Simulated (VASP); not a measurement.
# YSi2 (P1) in VASP: notebook

Runs on YSi2. Level: PBE. Tasks: single point.

All numbers are computed with VASP 6.6.1; they aren't measurements. Logs are shortened: lines on timing, memory, paths and dates and some standing lists are left out, and cuts for length are marked.

## (1) The structure

The typed cell holds 12 atoms: a = 6.834 Å, b = 7.590 Å, c = 4.013 Å, α = 90.61°, β = 92.36°, γ = 89.77°.

The cell was built by a generator and needn't be a form met in nature.

## (2) Single point, PBE

Input file INCAR:

```
PREC     = Accurate       # precision mode
ENCUT    = 520            # plane-wave cutoff, eV
EDIFF    = 1E-7           # SCF threshold, eV
ISMEAR   = -1             # smearing method
SIGMA    = 0.1            # smearing width, eV
LREAL    = F              # projectors in reciprocal space
LASPH    = T              # aspherical terms in the spheres
NELM     = 100            # most SCF steps
ALGO     = Fast           # electronic algorithm
ISIF     = 2              # what is computed and relaxed
LWAVE    = F              # write WAVECAR
LCHARG   = F              # write CHGCAR
GGA      = PE             # functional
NBANDS   = 50             # bands
```

Input file KPOINTS:

```
regular mesh
0
Gamma
  2 2 4
```

Input file POSCAR:

```
YSi2
1.0
    5.9105240000      3.4276190000     -0.1365910000
   -3.7817390000      6.5805170000     -0.0398270000
   -0.0627330000     -0.0609450000      4.0120460000
Si Y
8 4
Direct
    0.1478190259      0.2452870801      0.4989269308
    0.1618431176      0.7564559031      0.4839851494
    0.6777235573      0.0084186369      0.4995180084
    0.6417127295      0.5066352295      0.5513411224
    0.3369127585      0.9998341852      0.5126331170
    0.3132525065      0.5047951531      0.5070527481
    0.8241371566      0.2666635318      0.4745439426
    0.8218227099      0.7460875825      0.4626327853
    0.0130185480      0.9916819390      0.9662725535
    0.9921695564      0.4875280557      0.9738433238
    0.5012696169      0.2442157514      0.9690732108
    0.5133780543      0.7318247981      0.9854770379
```

Potentials or basis: VASP PAW PBE potentials, release 64 (Si, Y_sv).

Command:

```console
> cat potpaw_PBE.64/Si/POTCAR potpaw_PBE.64/Y_sv/POTCAR > POTCAR
> mpirun -np 1 vasp_std > vasp.out
```

OUTCAR:

```text
PREC = Accurate
   ENCUT = 520
   EDIFF = 1E-7
   ISMEAR = -1
   LREAL = F
   LASPH = T
   NELM = 100
   ISIF = 2
   GGA = PE

 ion  position               nearest neighbor table
   1  0.148  0.245  0.499-   7 2.22   5 2.26   6 2.27  10 2.87   9 2.88  10 2.97   9 2.98  11 3.00
                            11 3.28
   2  0.162  0.756  0.484-   6 2.17   5 2.20   8 2.32   9 2.84   9 2.90  10 3.07  12 3.08  10 3.11
                            12 3.19
   3  0.678  0.008  0.500-   7 2.21   8 2.22   5 2.33  11 2.88   9 2.90  11 3.01  12 3.11  12 3.12
                             9 3.20
   4  0.642  0.507  0.551-   7 2.23   8 2.24   6 2.24  12 2.60  11 2.81  10 2.88  12 2.96  11 3.17
                            10 3.40
   5  0.337  1.000  0.513-   2 2.20   1 2.26   3 2.33  11 2.80   9 2.92  12 3.01   9 3.05  11 3.12
                            12 3.19
   6  0.313  0.505  0.507-   2 2.17   4 2.24   1 2.27  12 2.87  10 2.95  11 2.98  10 3.00  12 3.09
                            11 3.22
   7  0.824  0.267  0.475-   3 2.21   1 2.22   4 2.23  10 2.81  10 2.91  11 2.94  11 3.03   9 3.13
                             9 3.21
   8  0.822  0.746  0.463-   3 2.22   4 2.24   2 2.32  12 2.79   9 3.00  10 3.02  12 3.04  10 3.05
                             9 3.08
   9  0.013  0.992  0.966-   2 2.84   1 2.88   3 2.90   2 2.90   5 2.92   1 2.98   8 3.00   5 3.05
                             8 3.08   7 3.13   3 3.20   7 3.21  10 3.77  10 3.83  11 3.85  12 3.94
  10  0.992  0.488  0.974-   7 2.81   1 2.87   4 2.88   7 2.91   6 2.95   1 2.97   6 3.00   8 3.02
                             8 3.05   2 3.07   2 3.11   4 3.40  12 3.76   9 3.77   9 3.83  11 3.84
  11  0.501  0.244  0.969-   5 2.80   4 2.81   3 2.88   7 2.94   6 2.98   1 3.00   3 3.01   7 3.03
                             5 3.12   4 3.17   6 3.22   1 3.28  12 3.70  10 3.84   9 3.85  12 3.89
  12  0.513  0.732  0.985-   4 2.60   8 2.79   6 2.87   4 2.96   5 3.01   8 3.04   2 3.08   6 3.09
                             3 3.11   3 3.12   5 3.19   2 3.19  11 3.70  10 3.76  11 3.89   9 3.94

  LATTYP: Found a triclinic cell.
 ALAT       =     4.0129992311
 B/A-ratio  =     1.7029286247
 C/A-ratio  =     1.8913245737
 COS(alpha) =     0.0040272505
 COS(beta)  =     0.0106243161
 COS(gamma) =     0.0411202106

  Lattice vectors:

 A1 = (  -0.0627330000,  -0.0609450000,   4.0120460000)
 A2 = (  -5.9105240000,  -3.4276190000,   0.1365910000)
 A3 = (   3.7817390000,  -6.5805170000,   0.0398270000)

Analysis of symmetry for initial positions (statically):
=====================================================================
 Subroutine PRICEL returns:
 Original cell was already a primitive cell.

 Routine SETGRP: Setting up the symmetry group for a
 triclinic supercell.

 Subroutine GETGRP returns: Found  1 space group operations
 (whereof  1 operations were pure point group operations)
 out of a pool of  2 trial point group operations.

The static configuration has the point symmetry C_1 .

Analysis of symmetry for dynamics (positions and initial velocities):
=====================================================================
 Subroutine PRICEL returns:
 Original cell was already a primitive cell.

 Routine SETGRP: Setting up the symmetry group for a
 triclinic supercell.

 Subroutine GETGRP returns: Found  1 space group operations
 (whereof  1 operations were pure point group operations)
 out of a pool of  2 trial point group operations.

The dynamic configuration has the point symmetry C_1 .

 Subroutine INISYM returns: Found  1 space group operations
 (whereof  1 operations are pure point group operations),
 and found     1 'primitive' translations

----------------------------------------------------------------------------------------

                                     Primitive cell

  volume of cell :     207.9577

  direct lattice vectors                    reciprocal lattice vectors
     5.910524000  3.427619000 -0.136591000     0.126943668  0.072971625  0.003093387
    -3.781739000  6.580517000 -0.039827000    -0.066087683  0.113988223  0.000698181
    -0.062733000 -0.060945000  4.012046000     0.003665783  0.003615880  0.249361631

  length of vectors
     6.833851262  7.589884060  4.012999231     0.146455188  0.131762606  0.249414786

  position of ions in fractional coordinates (direct lattice)
     0.147819026  0.245287080  0.498926931
     0.161843118  0.756455903  0.483985149
     0.677723557  0.008418637  0.499518008
     0.641712730  0.506635229  0.551341122
     0.336912758  0.999834185  0.512633117
     0.313252506  0.504795153  0.507052748
     0.824137157  0.266663532  0.474543943
     0.821822710  0.746087583  0.462632785
     0.013018548  0.991681939  0.966272553
     0.992169556  0.487528056  0.973843324
     0.501269617  0.244215751  0.969073211
     0.513378054  0.731824798  0.985477038

  ion indices of the primitive-cell ions
   primitive index   ion index
                 1           1
[... 79 lines left out ...]
   TEBEG  =    0.0;   TEEND  =   0.0 temperature during run
   PSTRESS=    0.0 pullay stress
   NELECT =      76.0000    total number of electrons
   NUPDOWN=      -1.0000    fix difference up-down
   EMIN   =  10.00;   EMAX   =-10.00  energy-range for DOS
   EFERMI =   0.00;   METHOD = LEGACY
   ISMEAR =    -1;   SIGMA  =   0.10  broadening in eV -4-tet -1-fermi 0-gaus
   EFERMI_NEDOS =   21; number of points for ismear=-14 and -15
   IALGO  =     68    algorithm
   IMIX   =      4    mixing-type and parameters
     AMIX     =   0.40;   BMIX     =  1.00
     AMIX_MAG =   1.60;   BMIX_MAG =  1.00
  volume/ion in A,a.u.               =      17.33       116.95
  Fermi-wavevector in a.u.,A,eV,Ry     =   1.170454  2.211837 18.639475  1.369963
  Thomas-Fermi vector in A             =   2.306912
   LORBIT       =      0    0 simple, 1 ext, 2 COOP (PROOUT), +10 PAW based schemes
   GGA     = PE    functional components
   LHFCALC =     F    Hartree Fock is set to
   AEXX    =    0.0000 exact exchange contribution
   IVDW    =     0    specifies the selected vdW correction
   LEPSILON=     F    determine dielectric tensor
   LRPA    =     F    only Hartree local field effects (RPA)
 non-spin polarized calculation
 RMM-DIIS sequential band-by-band and
  energy-cutoff  :      520.00
  volume of cell :      207.96
 maximum number of plane-waves:      5628
 NGX is ok and might be reduce to    54
   NGX = 25   NGY = 29   NGZ = 15

 number of electron      76.0000001 magnetization

 Free energy of the ion-electron system (eV)
  ---------------------------------------------------
  ext. energy  EPLUGINS =         0.00000000
  ---------------------------------------------------
  free energy    TOTEN  =       -73.78003606 eV

  energy without entropy =      -73.56800159  energy(sigma->0) =      -73.67401883

 E-fermi :   8.0293     XC(G=0): -10.9455

 val. band max:        8.0111767638   @ k =   0.5000   0.5000   0.2500
 cond. band min:       8.0384434996   @ k =   0.5000   0.5000   0.0000
 fundamental gap:      0.0272667357
 Fermi energy:         8.0292560689

 k-point     1 :       0.0000    0.0000    0.0000
  band No.  band energies     occupation
      1     -34.4322      2.00000
      2     -34.3986      2.00000
      3     -34.3684      2.00000
      4     -34.3440      2.00000
      5     -14.6945      2.00000
      6     -14.6613      2.00000
[... 42 lines left out ...]
     49      10.8906      0.00000
     50      11.0084      0.00000

 k-point     2 :       0.5000   -0.0000    0.0000
  band No.  band energies     occupation
      1     -34.4311      2.00000
      2     -34.3992      2.00000
      3     -34.3682      2.00000
      4     -34.3449      2.00000
      5     -14.7166      2.00000
      6     -14.6906      2.00000
[... 522 lines left out ...]
 k-point    12 :       0.5000    0.5000    0.5000
  band No.  band energies     occupation
      1     -34.4240      2.00000
      2     -34.3911      2.00000
      3     -34.3626      2.00000
      4     -34.3384      2.00000
      5     -14.6896      2.00000
      6     -14.6644      2.00000
[... 42 lines left out ...]
     49      11.1832      0.00000
     50      11.3151      0.00000

------------------------ aborting loop because EDIFF is reached ----------------------------------------

  FORCE on cell =-STRESS in cart. coord.  units (eV):
  Direction    XX          YY          ZZ          XY          YZ          ZX
  --------------------------------------------------------------------------------------
  -------------------------------------------------------------------------------------
  Total       25.5645028     25.2418559      7.7352303     -1.7264023      3.5529512      0.6784581
  in kB      196.9577109    194.4719281     59.5948713    -13.3007966     27.3731567      5.2270743
  external PRESSURE =     150.3415034 kB  Pullay stress =       0.0000000 kB

 VOLUME and BASIS-vectors are now :
 -----------------------------------------------------------------------------
  energy-cutoff  :      520.00
  volume of cell :      207.96
      direct lattice vectors                 reciprocal lattice vectors
     5.910524000  3.427619000 -0.136591000     0.126943668  0.072971625  0.003093387
    -3.781739000  6.580517000 -0.039827000    -0.066087683  0.113988223  0.000698181
    -0.062733000 -0.060945000  4.012046000     0.003665783  0.003615880  0.249361631

 POSITION                                       TOTAL-FORCE (eV/Angst)
 -----------------------------------------------------------------------------------
     -0.08522      2.09038      1.97176         0.896805      0.439750     -0.551715
     -1.93450      5.50311      1.88954        -0.639841     -0.427018     -0.282538
      3.94253      2.34793      1.91118        -0.359979     -0.862441     -0.327501
      1.84231      5.49987      2.10418         0.713550     -0.503086     -1.477890
     -1.82194      7.70299      1.97087         0.651502      0.547892     -0.808728
     -0.08933      4.36462      1.97143         0.843127     -0.981051     -0.639667
      3.83286      4.55069      1.78070        -0.053987     -0.440247     -0.503693
      2.00687      7.69834      1.71414         1.028101      0.348380      0.098425
     -3.73395      6.51151      3.83546        -0.676820      0.071479      0.877423
      3.95945      6.54961      3.75217        -0.204068      0.880805      0.872427
      1.97841      3.26617      3.80977        -0.341347      0.044327      1.561168
      0.20494      6.51539      3.85451        -1.857041      0.881209      1.182290
 -----------------------------------------------------------------------------------
    total drift:                                0.000246     -0.000127     -0.000214

  FREE ENERGIE OF THE ION-ELECTRON SYSTEM (eV)
  ---------------------------------------------------
  free  energy   TOTEN  =       -73.7800360621 eV

  energy  without entropy=      -73.5680015902  energy(sigma->0) =      -73.67401883
```

It took 8.7 min on 1 thread of Intel Xeon Platinum 8488C (Sapphire Rapids), shared host; peak memory 0.34 GiB.

What came out:

* Free energy: -73.7800 eV
* Pressure: 15.0 GPa
* Largest force: 2.371 eV/Å
* Band gap on the k mesh: none (metal or under the smearing width)

Forces on the atoms (eV/Å):
```
Si   0.897  0.440 -0.552
Si  -0.640 -0.427 -0.283
Si  -0.360 -0.862 -0.328
Si   0.714 -0.503 -1.478
Si   0.652  0.548 -0.809
Si   0.843 -0.981 -0.640
Si  -0.054 -0.440 -0.504
Si   1.028  0.348  0.098
Y   -0.677  0.071  0.877
Y   -0.204  0.881  0.872
Y   -0.341  0.044  1.561
Y   -1.857  0.881  1.182
```

Stress tensor (GPa, compression positive):
```
19.70 -1.33  0.52
-1.33 19.45  2.74
 0.52  2.74  5.96
```

Caveat: the k mesh is coarse (spacing up to 0.46 Å⁻¹), so the values aren't converged; so large a pressure means that the cell lies far from this level's equilibrium, or that cutoff or potentials fall short; forces of over 1 eV/Å show positions far from the minimum, so gaps and moduli don't describe the material at rest.

## (3) Single point, PBE

Input file INCAR:

```
PREC = Accurate
ENCUT = 520
EDIFF = 1E-6
ISMEAR = -1
SIGMA = 0.1
LREAL = False
LASPH = True
NELM = 100
ALGO = Fast
ISIF = 2
LWAVE = False
LCHARG = False
GGA = PE
NBANDS = 50
```

Input file KPOINTS:

```
Automatic mesh
0
Gamma
  2 2 4
```

Input file POSCAR:

```
YSi2
1.0
    5.9105240000      3.4276190000     -0.1365910000
   -3.7817390000      6.5805170000     -0.0398270000
   -0.0627330000     -0.0609450000      4.0120460000
Si Y
8 4
Direct
    0.1617508115      0.2420239611      0.5009261592
    0.1422117134      0.7422483612      0.4757491229
    0.6706014506      0.0006309307      0.5027011781
    0.6357061649      0.5035164740      0.5309909935
    0.3619388392      1.0087543759      0.5098820523
    0.3206974285      0.4916116513      0.5008192328
    0.8340256852      0.2658039964      0.4538518696
    0.8353188689      0.7284313208      0.4645256495
    0.0076009696      0.9928859631      0.9585886835
    0.9866286894      0.4939866811      0.9730739894
    0.5005516147      0.2457383370      0.9857663313
    0.5133576707      0.7387996510      0.9934066587
```

Potentials or basis: VASP PAW PBE potentials, release 64 (Si, Y_sv).

Command:

```console
> cat potpaw_PBE.64/Si/POTCAR potpaw_PBE.64/Y_sv/POTCAR > POTCAR
> mpirun -np 1 vasp_std > vasp.out
```

Run time: 3.1 min. Hardware: 1 thread of Intel Xeon Platinum 8488C (Sapphire Rapids), shared host; peak memory 0.33 GiB.

Results (log left out):

* Free energy: -73.5108 eV
* Pressure: 15.8 GPa
* Largest force: 3.453 eV/Å
* Band gap on the k mesh: none (metal or under the smearing width)

Forces on the atoms (eV/Å):
```
Si   0.159 -0.484 -0.460
Si   2.207  2.656 -0.003
Si   2.473  0.960 -0.388
Si   1.497 -0.210 -0.618
Si  -1.333 -2.941 -0.733
Si  -1.198  0.155 -0.435
Si  -0.136 -1.108  0.059
Si  -2.600  0.052  0.046
Y   -0.131  0.102  0.840
Y    0.506  0.258  0.283
Y   -0.144  0.261  0.961
Y   -1.299  0.297  0.448
```

Stress tensor (GPa, compression positive):
```
23.03  4.53  1.14
 4.53 18.36  1.98
 1.14  1.98  5.87
```

Levels at points of the mesh, in eV from the Fermi level:
| k point | band 34 | band 35 | band 36 | band 37 | band 38 | band 39 | band 40 | band 41 | band 42 | band 43 |
| --- | --- | --- | --- | --- | --- | --- | --- | --- | --- | --- |
| (0.00, 0.00, 0.00) | -1.97 | -0.99 | -0.85 | -0.61 | -0.39 | -0.13 | 0.05 | 0.31 | 0.47 | 0.86 |
| (0.50, 0.00, 0.00) | -2.85 | -1.91 | -1.82 | 0.15 | 0.44 | 0.66 | 0.70 | 1.03 | 1.25 | 1.29 |
| (0.00, 0.50, 0.00) | -1.95 | -1.67 | -1.58 | 0.07 | 0.19 | 0.31 | 0.48 | 0.64 | 0.84 | 1.15 |
| (0.50, 0.50, 0.00) | -1.59 | -1.44 | -1.34 | -0.09 | 0.01 | 0.23 | 0.26 | 0.48 | 0.60 | 0.71 |
| (0.00, 0.00, 0.50) | -2.61 | -2.07 | -1.37 | -1.05 | -0.02 | 0.26 | 0.74 | 1.00 | 1.34 | 1.45 |
| (0.50, 0.00, 0.50) | -3.32 | -1.77 | -1.64 | -0.75 | -0.63 | -0.11 | 0.11 | 1.34 | 1.54 | 1.84 |
| (0.00, 0.50, 0.50) | -3.12 | -1.28 | -1.12 | -0.54 | -0.11 | 0.12 | 0.23 | 0.93 | 1.04 | 1.75 |
| (0.50, 0.50, 0.50) | -2.32 | -2.15 | -2.05 | -0.27 | -0.13 | 0.17 | 0.26 | 1.88 | 2.01 | 2.16 |

Caveat: the k mesh is coarse (spacing up to 0.46 Å⁻¹), so the values aren't converged; so large a pressure means that the cell lies far from this level's equilibrium, or that cutoff or potentials fall short; forces of over 1 eV/Å show positions far from the minimum, so gaps and moduli don't describe the material at rest.

## (4) Single point, PBE

Input file INCAR:

```
SYSTEM = YSi2
PREC     = Accurate       ! precision mode
ENCUT    = 520            ! plane-wave cutoff, eV
EDIFF    = 1E-6           ! SCF threshold, eV
ISMEAR   = -1             ! smearing method
SIGMA    = 0.1            ! smearing width, eV
LREAL    = .FALSE.        ! projectors in reciprocal space
LASPH    = .TRUE.         ! aspherical terms in the spheres
NELM     = 100            ! most SCF steps
ALGO     = Fast           ! electronic algorithm
ISIF     = 2              ! what is computed and relaxed
LWAVE    = .FALSE.        ! write WAVECAR
LCHARG   = .FALSE.        ! write CHGCAR
GGA      = PE             ! functional
NBANDS   = 50             ! bands
```

Input file KPOINTS:

```
regular mesh
0
G
  2 2 4
  0 0 0
```

Input file POSCAR:

```
YSi2
1.0
    5.9105240000      3.4276190000     -0.1365910000
   -3.7817390000      6.5805170000     -0.0398270000
   -0.0627330000     -0.0609450000      4.0120460000
Si Y
8 4
Direct
    0.1730696216      0.2355786749      0.4960242591
    0.1483117218      0.7386486195      0.4691422294
    0.6825485196     -0.0090757464      0.5007493745
    0.6392999743      0.4938645120      0.5042506404
    0.3651622071      1.0032365879      0.4964860260
    0.3204078981      0.4846682758      0.4891628158
    0.8377110925      0.2586823968      0.4361533591
    0.8322621352      0.7224172451      0.4666579668
    0.0027218701      0.9943273220      0.9557532135
    0.9832779399      0.4996590043      0.9738242872
    0.4998896369      0.2476694679      1.0045017822
    0.5107122628      0.7471291909      1.0022872651
```

Command:

```console
> cat potpaw_PBE.64/Si/POTCAR potpaw_PBE.64/Y_sv/POTCAR > POTCAR
> mpirun -np 1 vasp_std > vasp.out
```

Wall time 3.1 min (1 thread of Intel Xeon Platinum 8488C (Sapphire Rapids), shared host); peak memory 0.33 GiB.

The run converged. Its results:

- Free energy: -73.8320 eV
- Pressure: 15.3 GPa
- Largest force: 2.572 eV/Å
- Band gap on the k mesh: none (metal or under the smearing width)

Forces on the atoms (eV/Å):
```
Si  -0.781 -1.056 -0.201
Si   1.173  2.284  0.147
Si   0.898  0.895 -0.209
Si   0.704 -0.105  0.287
Si  -0.435 -2.341 -0.223
Si  -1.133  1.053  0.034
Si   0.480 -0.650  0.552
Si  -1.546  0.700  0.146
Y    0.384  0.109  0.756
Y    0.896 -0.232 -0.276
Y    0.000 -0.263 -0.452
Y   -0.641 -0.393 -0.561
```

Stress tensor (GPa, compression positive):
```
21.38  2.64  1.94
 2.64 18.93  1.82
 1.94  1.82  5.51
```

Levels at points of the mesh, in eV from the Fermi level:
```
           k point  band 34  band 35  band 36  band 37  band 38  band 39  band 40  band 41  band 42  band 43
(0.00, 0.00, 0.00)    -1.98    -0.98    -0.82    -0.68    -0.35    -0.09     0.12     0.33     0.47     1.12
(0.50, 0.00, 0.00)    -2.80    -1.95    -1.81     0.14     0.41     0.60     0.64     1.05     1.16     1.38
(0.00, 0.50, 0.00)    -1.92    -1.59    -1.51     0.09     0.13     0.35     0.44     0.69     0.85     1.05
(0.50, 0.50, 0.00)    -1.57    -1.40    -1.31    -0.12    -0.02     0.24     0.28     0.62     0.70     0.76
(0.00, 0.00, 0.50)    -2.65    -2.22    -1.26    -1.13    -0.10     0.28     0.73     1.01     1.32     1.42
(0.50, 0.00, 0.50)    -3.25    -1.76    -1.56    -0.69    -0.58    -0.20     0.02     1.43     1.62     1.71
(0.00, 0.50, 0.50)    -3.14    -1.31    -1.07    -0.48    -0.26     0.18     0.46     1.00     1.04     1.73
(0.50, 0.50, 0.50)    -2.26    -2.18    -2.00    -0.23    -0.11     0.28     0.33     1.94     2.05     2.15
```

Caveat: the k mesh is coarse (spacing up to 0.46 Å⁻¹), so the values aren't converged; so large a pressure means that the cell lies far from this level's equilibrium, or that cutoff or potentials fall short; forces of over 1 eV/Å show positions far from the minimum, so gaps and moduli don't describe the material at rest.
